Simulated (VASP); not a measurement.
A cell of MnSb (NiAs type) near equilibrium:

```xyz
4
Lattice="2.0397 -3.5329 0.0000 2.0397 3.5329 0.0000 0.0000 0.0000 5.5961" Properties=species:S:1:pos:R:3 pbc="T T T"
Mn     0.0000     0.0000     2.7981
Mn     0.0000     0.0000     0.0000
Sb     2.0397     1.1776     1.3990
Sb     2.0397    -1.1776     4.1971
```
Starting moments (μB, in the order of the record's atoms Mn Mn Sb Sb): 3.2 3.2 -0.1 -0.1.

Computed with PBE GGA, VASP's PBE PAW potentials (set 64) (plane waves; VASP).

```csv
run,ΔE (meV/atom),σxx,σyy,σzz,"largest shear component, with its sign (GPa)",largest force (eV/Å),moment (μB)
as it is,0.0,0.14,0.14,-0.13,0.00,0.000,6.25
after one change,0.5,0.13,0.13,-0.11,0.00,0.169,6.25
```
Stress is in GPa, positive when the cell is compressed.

**Question.** Name the change that produced these shifts.
(A) atom 4 (Sb) moved by -0.050 Å along y
(B) atom 2 (Mn) moved by 0.025 Å along z
(C) isotropic strain of +1.0 %

**Answer.** B, atom 2 (Mn) moved by 0.025 Å along z

The compound is MnSb in the NiAs type structure. The spin order is the one that the start imposed; others were not tried in this run.
